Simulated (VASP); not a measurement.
All values below come from PBE GGA, VASP's PBE PAW potentials (set 64) (plane waves; VASP).

VASP ran on this input.

### INCAR
```
# general
SYSTEM =Pb26Te28
PREC   =Normal
ENCUT  =400   # plane-wave cut-off (eV)
LREAL  =Auto   # projection in real space or not
LASPH  =.True.   # aspherical one-centre terms
ISYM   =0
NELECT =273.0

# electronic loop
EDIFF  =1E-5
NELM   =100   # most electronic steps
NELMIN =4
ALGO   =Fast   # Davidson, then RMM-DIIS
LMAXMIX=4

# smearing
ISMEAR =0   # Gaussian
SIGMA  =0.05   # width (eV)

# functional
GGA    =PE

# spin
ISPIN  =2   # spin-polarised
NUPDOWN=1

# ions
IBRION =2   # conjugate gradients
NSW    =60   # most ionic steps
ISIF   =2
EDIFFG =-0.03   # ionic stop

# output
LWAVE  =.False.
LCHARG =.False.
LORBIT =10
```

### POSCAR
```
Pb26Te28
1.0
  0.0000000000   9.8416856329   9.8416856329
  9.8416856329   0.0000000000   9.8416856329
  9.8416856329   9.8416856329   0.0000000000
Te Pb
28 26
Cart
  0.0000000000   0.0000000000   0.0000000000
  3.2805585971   3.2805585971   0.0000000000
  6.5611270358   6.5611270358   0.0000000000
  3.2805585971   0.0000000000   3.2805585971
  6.5611171941   3.2805585971   3.2805585971
  9.8416856329  16.4028126687  13.1222442300
  6.5611270358   0.0000000000   6.5611270358
  9.8416856329   3.2805585971   6.5611270358
 13.1222540717  16.4028126687  16.4028126687
  0.0000000000   3.2805585971   3.2805585971
  3.2805585971   6.5611171941   3.2805585971
 16.4028126687   9.8416856329  13.1222442300
  3.2805585971   3.2805585971   6.5611171941
  6.5611171941   6.5611171941   6.5611171941
  9.8325033402   9.8388413858   9.8197583573
  9.8416856329   9.8416856329   6.5611171941
  6.5611270358   3.2805585971   9.8416856329
  9.8416856329   6.5611171941   9.8416856329
 13.1222540717   9.8416856329   9.8416856329
  0.0000000000   6.5611270358   6.5611270358
  3.2805585971   9.8416856329   6.5611270358
 16.4028126687  13.1222540717  16.4028126687
  3.2805585971   6.5611270358   9.8416856329
  6.5611171941   9.8416856329   9.8416856329
  9.8416856329  13.1222540717   9.8416856329
  6.5611270358   6.5611270358  13.1222540717
  9.8416856329   9.8416856329  13.1222540717
 13.1222540717  13.1222540717  13.1222540717
  3.2805684388   3.2805684388   3.2805684388
  6.5611270358   6.5611270358   3.2805684388
  9.8416856329   9.8416856329   3.2805684388
  6.5611270358   3.2805684388   6.5611270358
  9.8416856329   6.5611270358   6.5611270358
 13.1222442300   9.8416856329   6.5611270358
  9.8416856329   3.2805684388   9.8416856329
 13.1222442300   6.5611270358   9.8416856329
 16.4028028270   9.8416856329   9.8416856329
  3.2805684388   6.5611270358   6.5611270358
  6.5611270358   9.8416856329   6.5611270358
  9.8416856329  13.1222442300   6.5611270358
  6.5611270358   6.5611270358   9.8416856329
 13.1222442300  13.1222442300   9.8416856329
  9.8416856329   6.5611270358  13.1222442300
 13.1222442300   9.8416856329  13.1222442300
 16.4028028270  13.1222442300  13.1222442300
  3.2805684388   9.8416856329   9.8416856329
  6.5611270358  13.1222442300   9.8416856329
  9.8416856329  16.4028028270   9.8416856329
  6.5611270358   9.8416856329  13.1222442300
  9.8416856329  13.1222442300  13.1222442300
 13.1222442300  16.4028028270  13.1222442300
  9.8416856329   9.8416856329  16.4028028270
 13.1222442300  13.1222442300  16.4028028270
 16.4028028270  16.4028028270  16.4028028270
```

KPOINTS:
```
Automatic mesh
0
Gamma
1 1 1
0 0 0
```

POTCAR, in this order: Te Pb (PBE.64 set). Program: vasp_gam. The INCAR's line for the spin-polarised start is left out here.

Output of the run:

### OSZICAR
```
       N       E                     dE             d eps       ncg     rms          rms(c)
DAV:   1     0.189967953364E+04    0.18997E+04   -0.89126E+04   656   0.112E+03
DAV:   2     0.793997358795E+02   -0.18203E+04   -0.17570E+04   960   0.193E+02
DAV:   3    -0.186042477522E+03   -0.26544E+03   -0.25851E+03   748   0.803E+01
DAV:   4    -0.199930537267E+03   -0.13888E+02   -0.13608E+02   776   0.179E+01
DAV:   5    -0.200557176475E+03   -0.62664E+00   -0.62231E+00   896   0.416E+00    0.369E+01
RMM:   6    -0.197005738390E+03    0.35514E+01   -0.79008E+00   660   0.328E+00    0.230E+01
RMM:   7    -0.197645969003E+03   -0.64023E+00   -0.14971E+01   713   0.382E+00    0.600E+00
RMM:   8    -0.197280592416E+03    0.36538E+00   -0.81696E-01   668   0.161E+00    0.453E+00
RMM:   9    -0.197097278779E+03    0.18331E+00   -0.70592E-01   678   0.987E-01    0.282E+00
RMM:  10    -0.197118582397E+03   -0.21304E-01   -0.14279E-01   695   0.498E-01    0.937E-01
RMM:  11    -0.197132123694E+03   -0.13541E-01   -0.73969E-02   694   0.321E-01    0.502E-01
RMM:  12    -0.197146102876E+03   -0.13979E-01   -0.48708E-02   697   0.259E-01    0.361E-01
RMM:  13    -0.197147872059E+03   -0.17692E-02   -0.70179E-03   699   0.121E-01    0.240E-01
RMM:  14    -0.197149696322E+03   -0.18243E-02   -0.74097E-03   687   0.111E-01    0.155E-01
RMM:  15    -0.197150030089E+03   -0.33377E-03   -0.28909E-03   690   0.691E-02    0.121E-01
RMM:  16    -0.197150242633E+03   -0.21254E-03   -0.99136E-04   668   0.456E-02    0.633E-02
RMM:  17    -0.197150412628E+03   -0.17000E-03   -0.63789E-04   671   0.341E-02    0.608E-02
RMM:  18    -0.197150607599E+03   -0.19497E-03   -0.44905E-04   647   0.262E-02    0.469E-02
RMM:  19    -0.197150848458E+03   -0.24086E-03   -0.71018E-04   680   0.324E-02    0.378E-02
RMM:  20    -0.197151183158E+03   -0.33470E-03   -0.21220E-03   836   0.566E-02    0.298E-02
RMM:  21    -0.197151319756E+03   -0.13660E-03   -0.76031E-04   714   0.330E-02    0.216E-02
RMM:  22    -0.197151462865E+03   -0.14311E-03   -0.15047E-03   833   0.472E-02    0.144E-02
RMM:  23    -0.197151517482E+03   -0.54618E-04   -0.61560E-04   707   0.293E-02    0.127E-02
RMM:  24    -0.197151544121E+03   -0.26639E-04   -0.33895E-04   657   0.216E-02    0.857E-03
RMM:  25    -0.197151556599E+03   -0.12478E-04   -0.13023E-04   559   0.135E-02    0.746E-03
RMM:  26    -0.197151560952E+03   -0.43537E-05   -0.36218E-05   414   0.714E-03
   1 F= -.19715156E+03 E0= -.19715066E+03  d E =-.197152E+03  mag=     1.0000
       N       E                     dE             d eps       ncg     rms          rms(c)
DAV:   1    -0.197161738529E+03   -0.10182E-01   -0.18872E-01   736   0.692E-01    0.214E-01
RMM:   2    -0.197162640159E+03   -0.90163E-03   -0.12190E-02   659   0.165E-01    0.945E-02
RMM:   3    -0.197162814315E+03   -0.17416E-03   -0.20772E-03   708   0.652E-02    0.840E-02
RMM:   4    -0.197162835150E+03   -0.20835E-04   -0.31794E-04   667   0.256E-02    0.626E-02
RMM:   5    -0.197162834314E+03    0.83645E-06   -0.66650E-05   541   0.134E-02
   2 F= -.19716283E+03 E0= -.19716204E+03  d E =-.112734E-01  mag=     1.0000
       N       E                     dE             d eps       ncg     rms          rms(c)
DAV:   1    -0.197170409810E+03   -0.75747E-02   -0.14731E+00   688   0.193E+00    0.623E-01
RMM:   2    -0.197176982390E+03   -0.65726E-02   -0.90775E-02   659   0.458E-01    0.259E-01
RMM:   3    -0.197178217503E+03   -0.12351E-02   -0.15162E-02   712   0.181E-01    0.232E-01
RMM:   4    -0.197178354985E+03   -0.13748E-03   -0.22533E-03   726   0.708E-02    0.174E-01
RMM:   5    -0.197178332806E+03    0.22178E-04   -0.47688E-04   651   0.365E-02    0.592E-02
RMM:   6    -0.197178347237E+03   -0.14431E-04   -0.15323E-04   630   0.195E-02    0.207E-02
RMM:   7    -0.197178347352E+03   -0.11500E-06   -0.35838E-05   457   0.961E-03
   3 F= -.19717835E+03 E0= -.19717778E+03  d E =-.267864E-01  mag=     1.0000
       N       E                     dE             d eps       ncg     rms          rms(c)
DAV:   1    -0.197178447217E+03   -0.99980E-04   -0.25458E-02   752   0.255E-01    0.841E-02
RMM:   2    -0.197178571476E+03   -0.12426E-03   -0.15933E-03   642   0.607E-02    0.362E-02
RMM:   3    -0.197178595105E+03   -0.23629E-04   -0.26911E-04   672   0.240E-02    0.324E-02
RMM:   4    -0.197178597805E+03   -0.27001E-05   -0.37198E-05   438   0.953E-03
   4 F= -.19717860E+03 E0= -.19717805E+03  d E =-.270369E-01  mag=     1.0000
       N       E                     dE             d eps       ncg     rms          rms(c)
DAV:   1    -0.197179246559E+03   -0.65145E-03   -0.16813E-02   704   0.221E-01    0.657E-02
RMM:   2    -0.197179323000E+03   -0.76441E-04   -0.10747E-03   658   0.544E-02    0.263E-02
RMM:   3    -0.197179339781E+03   -0.16781E-04   -0.20060E-04   691   0.219E-02    0.239E-02
RMM:   4    -0.197179341098E+03   -0.13167E-05   -0.24743E-05   417   0.857E-03
   5 F= -.19717934E+03 E0= -.19717880E+03  d E =-.743293E-03  mag=     1.0000
```

File OUTCAR:
```
------------------------ aborting loop because EDIFF is reached ----------------------------------------
  FORCE on cell =-STRESS in cart. coord.  units (eV):
  Direction    XX          YY          ZZ          XY          YZ          ZX
  --------------------------------------------------------------------------------------
  Total        8.7137691      8.7037632      8.6179999     -0.0181172     -0.0063898      0.0004136
  in kB        7.3228168      7.3144081      7.2423349     -0.0152252     -0.0053698      0.0003476
  external PRESSURE =       7.2931866 kB  Pullay stress =       0.0000000 kB
  volume of cell :     1906.51
      direct lattice vectors                 reciprocal lattice vectors
     0.000000000  9.841685633  9.841685633    -0.050804305  0.050804305  0.050804305
     9.841685633  0.000000000  9.841685633     0.050804305 -0.050804305  0.050804305
     9.841685633  9.841685633  0.000000000     0.050804305  0.050804305 -0.050804305
  FREE ENERGIE OF THE ION-ELECTRON SYSTEM (eV)
  ---------------------------------------------------
  free  energy   TOTEN  =      -197.1793410977 eV

  energy  without entropy=     -197.1782595476  energy(sigma->0) =     -197.17880032

 total charge

# of ion       s       p       d       tot
------------------------------------------
    1        1.378   1.987   0.014   3.379
    2        1.384   1.983   0.016   3.383
    3        1.384   1.983   0.016   3.383
    4        1.384   1.983   0.016   3.383
    5        1.384   1.985   0.015   3.384
    6        1.384   1.983   0.016   3.383
    7        1.384   1.983   0.016   3.383
    8        1.384   1.983   0.016   3.383
    9        1.384   1.985   0.015   3.384
   10        1.384   1.983   0.016   3.383
   11        1.384   1.985   0.015   3.384
   12        1.384   1.983   0.016   3.383
   13        1.384   1.985   0.015   3.384
   14        1.384   1.985   0.015   3.384
   15        1.435   1.798   0.031   3.264
   16        1.394   1.954   0.020   3.367
   17        1.384   1.983   0.016   3.383
   18        1.394   1.954   0.019   3.367
   19        1.394   1.954   0.019   3.368
   20        1.384   1.983   0.016   3.383
   21        1.384   1.983   0.016   3.383
   22        1.384   1.985   0.015   3.384
   23        1.384   1.983   0.016   3.383
   24        1.394   1.954   0.020   3.367
   25        1.394   1.954   0.019   3.368
   26        1.384   1.985   0.015   3.384
   27        1.394   1.954   0.019   3.367
   28        1.384   1.985   0.015   3.384
   29        1.775   1.037   0.095   2.907
   30        1.775   1.037   0.095   2.907
   31        1.774   1.064   0.096   2.933
   32        1.775   1.037   0.095   2.907
   33        1.776   1.039   0.094   2.909
   34        1.776   1.039   0.094   2.908
   35        1.774   1.063   0.096   2.933
   36        1.776   1.039   0.094   2.908
   37        1.774   1.063   0.095   2.933
   38        1.775   1.037   0.095   2.907
   39        1.776   1.039   0.094   2.909
   40        1.776   1.039   0.094   2.908
   41        1.776   1.039   0.094   2.909
   42        1.776   1.039   0.094   2.909
   43        1.776   1.039   0.094   2.908
   44        1.776   1.039   0.094   2.909
   45        1.775   1.037   0.095   2.907
   46        1.774   1.064   0.096   2.933
   47        1.776   1.039   0.094   2.908
   48        1.774   1.063   0.095   2.933
   49        1.776   1.039   0.094   2.908
   50        1.776   1.039   0.094   2.909
   51        1.775   1.037   0.095   2.907
   52        1.774   1.062   0.095   2.932
   53        1.775   1.037   0.095   2.907
   54        1.775   1.037   0.095   2.907
--------------------------------------------------
tot         85.014  82.329   2.931 170.275

 magnetization (x)

# of ion       s       p       d       tot
------------------------------------------
    1        0.001   0.053   0.000   0.054
    2       -0.000  -0.001   0.001  -0.001
    3       -0.000  -0.001   0.001  -0.001
    4       -0.000  -0.001   0.001  -0.001
    5        0.000   0.000   0.000   0.000
    6        0.001  -0.001  -0.000  -0.000
    7       -0.000  -0.001   0.001  -0.001
    8        0.001  -0.001  -0.000  -0.000
    9        0.000   0.000   0.000   0.000
   10       -0.000  -0.001   0.001  -0.001
   11        0.000   0.000   0.000   0.000
   12        0.001  -0.001  -0.000  -0.000
   13        0.000   0.000   0.000   0.000
   14       -0.000  -0.000   0.000  -0.000
   15        0.005   0.233   0.000   0.239
   16        0.003   0.021   0.001   0.024
   17        0.001  -0.001  -0.000  -0.000
   18        0.003   0.020   0.001   0.024
   19        0.003   0.021   0.001   0.024
   20       -0.000  -0.001   0.001  -0.001
   21        0.001  -0.001  -0.000  -0.000
   22        0.000   0.000   0.000   0.000
   23        0.001  -0.001  -0.000  -0.000
   24        0.003   0.021   0.001   0.025
   25        0.003   0.020   0.001   0.023
   26        0.000   0.000   0.000   0.000
   27        0.003   0.020   0.001   0.024
...
```
(Selected blocks of OUTCAR.)

**CONTCAR**
```
Pb26Te28
   1.00000000000000
     0.0000000000000000    9.8416856329000009    9.8416856329000009
     9.8416856329000009    0.0000000000000000    9.8416856329000009
     9.8416856329000009    9.8416856329000009    0.0000000000000000
  Te              Pb
    28    26
Direct
     0.0000091671833520    0.0000144381326225    0.9999920473380205
     0.9999995517251236    0.0000045637068484    0.3333115984313317
     0.9999966859408608    0.0000021659176023    0.6666923151494930
     0.0000083871944115    0.3333191602871430    0.9999930274159315
     0.0001075528783822    0.3332983288251610    0.3332927561527810
     0.0000221314155721    0.3333051211513515    0.6666861012157100
     0.0000055647588279    0.6667004797085871    0.9999903638641708
     0.0000256945060814    0.6666992269715107    0.3332986373034903
     0.9999016632469632    0.6667061636185995    0.6666998970689172
     0.3333184938877926    0.0000107195215632    0.9999902715093683
     0.3332975473830379    0.0001094482529296    0.3332918814850631
     0.3333086550078466    0.0000275591159502    0.6666899206740448
     0.3332993675720279    0.3332993868123239    0.0000985040054697
     0.3333053470603388    0.3333057952899546    0.3333002851171953
     0.4996277366124098    0.4993697996656163    0.5002083305868612
     0.3318756066827492    0.3318709764666830    0.6680578809838055
     0.3332983460354123    0.6667026547121447    0.0000051063527529
     0.3319583940585591    0.6679516383942687    0.3319833255013004
     0.3320919774159714    0.6679624399771309    0.6679828327062415
     0.6666992696740669    0.0000099516689296    0.9999785036687187
     0.6666997081728583    0.0000272331793437    0.3332989398328445
     0.6667045957463505    0.9999043959500507    0.6666996723210141
     0.6666997190362507    0.3333015650219059    0.0000036472072759
     0.6679908465932288    0.3319144512753283    0.3319442702393057
     0.6679953984908088    0.3320419631860636    0.6680075926586908
     0.6667065669392791    0.6667075552673802    0.9998925438276264
     0.6678078365354996    0.6677876892375879    0.3322817878748606
     0.6667027029485603    0.6667034765655140    0.6666969580941787
     0.1664452166689660    0.1664431506328388    0.1664442635522654
     0.1664523368275377    0.1664520107012472    0.5006471721842917
     0.1681511207783999    0.1681408845828042    0.8318657779055757
     0.1664563699269332    0.5006428544052892    0.1664526280417483
     0.1671842329813306    0.5000289643881628    0.4999800746928364
     0.1672244800011029    0.5000473192796066    0.8327662809520886
     0.1682168471141290    0.8317809578494317    0.1682204298482153
     0.1672931293533081    0.8327223759173705    0.5000030370142310
     0.1682331372639297    0.8317350844058267    0.8317448114644415
     0.5006461585313670    0.1664541033462237    0.1664511460529766
     0.5000270570566796    0.1671648540425913    0.4999810851562454
     0.5000346024738939    0.1672028735398071    0.8327960395721614
     0.5000012238661756    0.5000104965720565    0.1672309324368701
     0.4999902234063608    0.5000012034274122    0.8326896204526064
     0.5000142624914217    0.8326794080665285    0.1673200764391893
     0.4999891947044744    0.8326320914480083    0.5000039226213704
     0.4993506995327888    0.8335455952260983    0.8335468241622874
     0.8318099779136547    0.1681893877685190    0.1682040644045389
     0.8327607288037432    0.1672520784258641    0.5000061870850595
     0.8317496836489613    0.1682061425875616    0.8317676636234462
     0.8327031890599601    0.5000191608101587    0.1673013055199077
     0.8326519766170170    0.5000031326985382    0.4999975397640586
     0.8335471384836701    0.4993482956481494    0.8335464209391963
     0.8317095374604578    0.8317043600284824    0.1682656181268054
     0.8335478583222485    0.8335460331511148    0.4993516189608605
     0.8335531020088681    0.8335528331702141    0.8335494604402638
```

The cell is charged, with a uniform compensating background. The supercell is sampled at Γ alone, which is coarse: total energies, pressure and levels can be off, energies of defects by several tenths of an eV. The run has a spin-polarised start.

The cell is a supercell of rock-salt PbTe with a defect: Te_Pb (Te on a Pb site), charge -1.
